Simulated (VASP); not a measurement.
```yaml
crystal:
  lattice:
    - [3.82500, 0.00000, 0.00000]
    - [0.00000, 3.82500, 0.00000]
    - [0.00000, 0.00000, 3.82500]
  atoms:
    - { symbol: Cu, position: [0.00000, 0.50000, 0.50000] }
    - { symbol: Cu, position: [0.50000, 0.00000, 0.50000] }
    - { symbol: Cu, position: [0.50000, 0.50000, 0.00000] }
    - { symbol: Au, position: [0.00000, 0.00000, 0.00000] }
```

All values below come from PBE GGA + U (Dudarev), VASP's PBE PAW potentials (set 64) (plane waves; VASP). Settings: 400 eV cut-off, 7×7×7 Γ-centred mesh, first-order Methfessel-Paxton smearing of 0.10 eV, potentials Cu Au, U − J: Cu 6.00 eV.

Give the stress tensor in GPa (positive for a compressed cell).

```
-5.42   0.00   0.00
 0.00  -5.42   0.00
 0.00   0.00  -5.42
```
The pressure is its mean diagonal, -5.42 GPa.

The compound is Cu3Au in the L1_2 structure. The cell was not relaxed at this level. The run is one of a series of settings (LDAU = .TRUE., LDAUJ = 0 0, LDAUL = 2 -1, LDAUTYPE = 2, LDAUU = 6.0 0 against the base run), some of them coarse on purpose.
